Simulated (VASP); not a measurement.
# K2Li2SeCl (a cell with a defect) in VASP: a series of runs, part 2 of 2

VASP 6.6.1. The steps go on from the part before.

### Step 3. Single point, PBE

Contents of INCAR:

```
PREC = Accurate
ENCUT = 520
EDIFF = 1E-6
ISMEAR = -1
SIGMA = 0.05
LREAL = False
LASPH = True
NELM = 100
ALGO = Normal
ISIF = 2
LWAVE = False
LCHARG = True
GGA = PE
LELF = True
LVHAR = True
NBANDS = 28
```

Contents of KPOINTS:

```
Automatic mesh
0
Gamma
  3 3 2
```

Contents of POSCAR:

```
K2Li2SeCl
1.0
    4.5451210000     -0.0081310000     -0.0985120000
   -0.0081310000      4.4934750000      0.0345350000
   -0.1579210000      0.0553610000      7.2513760000
Li K Se Cl
2 2 1 1
Direct
    0.6939636820      0.2905364702     -0.0173722790
    0.2962688425      0.7200476282      0.9953206386
    0.2476822525      0.2381716008      0.6355154412
    0.7283457845      0.7339325523      0.3537978777
    0.2734367809      0.2410430677      0.2109303644
    0.7152243327      0.7470580443      0.8185156210
```

Potentials or basis: VASP PAW PBE potentials, release 64 (Li_sv, K_sv, Se, Cl).

The run is started by

```bash
$ cat potpaw_PBE.64/Li_sv/POTCAR potpaw_PBE.64/K_sv/POTCAR potpaw_PBE.64/Se/POTCAR potpaw_PBE.64/Cl/POTCAR > POTCAR
$ mpirun -np 1 vasp_std > vasp.out
```

OUTCAR:

```text
PREC = Accurate
   ENCUT = 520
   EDIFF = 1E-6
   ISMEAR = -1
   LREAL = False
   LASPH = True
   NELM = 100
   ISIF = 2
   GGA = PE

 ion  position               nearest neighbor table
   1  0.694  0.291  0.983-   6 2.36   5 2.59   3 3.18
   2  0.296  0.720  0.995-   6 2.34   5 2.65   4 3.19
   3  0.248  0.238  0.636-   5 3.09   1 3.18   4 3.76   4 3.77
   4  0.728  0.734  0.354-   5 3.18   2 3.19   5 3.21   3 3.76   3 3.77
   5  0.273  0.241  0.211-   1 2.59   2 2.65   3 3.09   4 3.18   4 3.21
   6  0.715  0.747  0.819-   2 2.34   1 2.36

  LATTYP: Found a triclinic cell.
[... 503 lines left out ...]
  -------------------------------------------------------------------------------------
  Total        2.8177227      2.6028243      3.3937288     -0.1756161      0.2342916      0.6818834
  in kB       30.4994719     28.1733776     36.7342522     -1.9008961      2.5360086      7.3808130
  external PRESSURE =      31.8023672 kB  Pullay stress =       0.0000000 kB

 VOLUME and BASIS-vectors are now :
 -----------------------------------------------------------------------------
  energy-cutoff  :      520.00
  volume of cell :      148.02
      direct lattice vectors                 reciprocal lattice vectors
     4.545121000 -0.008131000 -0.098512000     0.220120634  0.000361489  0.004791044
    -0.008131000  4.493475000  0.034535000     0.000361490  0.222558565 -0.001691262
    -0.157921000  0.055361000  7.251376000     0.002988680 -0.001055034  0.137978003

 POSITION                                       TOTAL-FORCE (eV/Angst)
 -----------------------------------------------------------------------------------
      2.99661      1.35427      7.06707         0.489055     -0.452431      0.418179
      1.18354      3.28821      7.21312        -0.580626      0.284668      0.412989
      1.02345      1.10339      4.59219        -0.137144     -0.064311      0.095310
      3.24858      3.31157      2.51912         0.353956      0.112614     -0.066765
      1.20753      1.09258      1.51092        -0.262903      0.008762     -1.172204
      3.11545      3.39638      5.89071         0.137661      0.110699      0.312492
 -----------------------------------------------------------------------------------
    total drift:                               -0.000211      0.000592     -0.000325

  FREE ENERGIE OF THE ION-ELECTRON SYSTEM (eV)
  ---------------------------------------------------
  free  energy   TOTEN  =       -16.9595261250 eV

  energy  without entropy=      -16.9291898685  energy(sigma->0) =      -16.94435800
```

stdout:

```text
POSCAR found type information on POSCAR LiK SeCl
 POSCAR found :  4 types and       6 ions
 scaLAPACK will be used
 LDA part: xc-table for (Slater+PW92), standard interpolation
 POSCAR, INCAR and KPOINTS ok, starting setup
 FFT: planning ... GRIDC
 FFT: planning ... GRID_SOFT
 FFT: planning ... GRID
 WAVECAR not read
 entering main loop
```

It took 49 s on 1 thread of Intel Xeon Platinum 8259CL at 2.50GHz (Skylake/Cascade Lake), shared host; peak memory 0.26 GiB.

Results:

```yaml
Free_energy: -16.9595 eV
Largest_force: 1.201 eV/Å
Band_gap_on_the_k_mesh: none (metal or under the smearing width)
```

Forces on the atoms (eV/Å):
```
Li   0.489 -0.452  0.418
Li  -0.581  0.285  0.413
K   -0.137 -0.064  0.095
K    0.354  0.113 -0.067
Se  -0.263  0.009 -1.172
Cl   0.138  0.111  0.312
```

Caveat: the k mesh is coarse (spacing up to 0.47 Å⁻¹), so the values aren't converged; the cutoff is under 1.25 times the usual one of these potentials, so pressure, stress and relaxed cells hold a basis-set (Pulay) error; an odd number of electrons without spin polarisation forces a metal; a magnetic or distorted state may lie lower.

### Step 4. Molecular dynamics, PBE

Contents of INCAR:

```
ALGO = Fast
ANDERSEN_PROB = 0.0
EDIFF = 1E-5
ENCUT = 520
GGA = PE
IBRION = 0
ISIF = 2
ISMEAR = -1
ISYM = 0
LASPH = True
LCHARG = False
LREAL = False
LWAVE = False
MDALGO = 1
NBANDS = 28
NELM = 100
NELMIN = 4
NSW = 30
POTIM = 0.5
PREC = Accurate
RANDOM_SEED = 738430 0 0
SIGMA = 0.05
TEBEG = 1200.0
TEEND = 1200.0
```

Contents of KPOINTS:

```
k-points
0
Gamma
  3 3 2
```

Contents of POSCAR:

```
K2Li2SeCl
1.0
    4.5451210000     -0.0081310000     -0.0985120000
   -0.0081310000      4.4934750000      0.0345350000
   -0.1579210000      0.0553610000      7.2513760000
Li K Se Cl
2 2 1 1
Direct
    0.7357060000      0.2767820000      0.0132550000
    0.2758320000      0.7352210000      0.9965580000
    0.2534190000      0.2457900000      0.6377810000
    0.7296570000      0.7429510000      0.3540020000
    0.2546590000      0.2373290000      0.2158030000
    0.7451110000      0.7367050000      0.7986990000
```

The run is started by

```bash
$ cat potpaw_PBE.64/Li_sv/POTCAR potpaw_PBE.64/K_sv/POTCAR potpaw_PBE.64/Se/POTCAR potpaw_PBE.64/Cl/POTCAR > POTCAR
$ mpirun -np 1 vasp_std > vasp.out
```

It took 9.6 min on 1 thread of Intel Xeon Platinum 8259CL at 2.50GHz (Skylake/Cascade Lake), shared host; peak memory 0.34 GiB.

The path:
| step | potential energy change (eV) | largest force (eV/Å) | pressure (GPa) | volume (Å³) | temperature (K) |
| --- | --- | --- | --- | --- | --- |
| 1 | 0.0000 | 1.1771 | 2.64 | 148.02 | 1197 |
| 2 | 0.0036 | 1.1878 | 2.65 | 148.02 | 1191 |
| 3 | 0.0077 | 1.1996 | 2.66 | 148.02 | 1185 |
| 4 | 0.0121 | 1.2096 | 2.67 | 148.02 | 1178 |
| 5 | 0.0168 | 1.2191 | 2.67 | 148.02 | 1171 |
| 6 | 0.0219 | 1.2275 | 2.68 | 148.02 | 1163 |
| 7 | 0.0271 | 1.2347 | 2.69 | 148.02 | 1155 |
| 8 | 0.0327 | 1.2408 | 2.70 | 148.02 | 1147 |
| 9 | 0.0384 | 1.2460 | 2.71 | 148.02 | 1138 |
| 10 | 0.0444 | 1.2504 | 2.73 | 148.02 | 1128 |
| 11 | 0.0507 | 1.2541 | 2.74 | 148.02 | 1119 |
| 12 | 0.0571 | 1.2567 | 2.76 | 148.02 | 1109 |
| 13 | 0.0637 | 1.2586 | 2.78 | 148.02 | 1099 |
| 14 | 0.0706 | 1.2598 | 2.79 | 148.02 | 1088 |
| 15 | 0.0775 | 1.2603 | 2.81 | 148.02 | 1078 |
| 16 | 0.0847 | 1.2600 | 2.83 | 148.02 | 1066 |
| 17 | 0.0921 | 1.2592 | 2.86 | 148.02 | 1055 |
| 18 | 0.0995 | 1.2577 | 2.88 | 148.02 | 1044 |
| 19 | 0.1072 | 1.2555 | 2.90 | 148.02 | 1032 |
| 20 | 0.1149 | 1.2527 | 2.93 | 148.02 | 1020 |
| 21 | 0.1228 | 1.2494 | 2.95 | 148.02 | 1008 |
| 22 | 0.1308 | 1.2456 | 2.98 | 148.02 | 996 |
| 23 | 0.1389 | 1.2412 | 3.00 | 148.02 | 983 |
| 24 | 0.1471 | 1.2363 | 3.03 | 148.02 | 970 |
| 25 | 0.1554 | 1.2309 | 3.06 | 148.02 | 958 |
| 26 | 0.1637 | 1.2251 | 3.08 | 148.02 | 945 |
| 27 | 0.1721 | 1.2186 | 3.11 | 148.02 | 932 |
| 28 | 0.1806 | 1.2117 | 3.14 | 148.02 | 919 |
| 29 | 0.1891 | 1.2044 | 3.17 | 148.02 | 906 |
| 30 | 0.1977 | 1.1964 | 3.20 | 148.02 | 892 |

Caveat: the k mesh is coarse (spacing up to 0.47 Å⁻¹), so the values aren't converged; the cutoff is under 1.25 times the usual one of these potentials, so pressure, stress and relaxed cells hold a basis-set (Pulay) error.
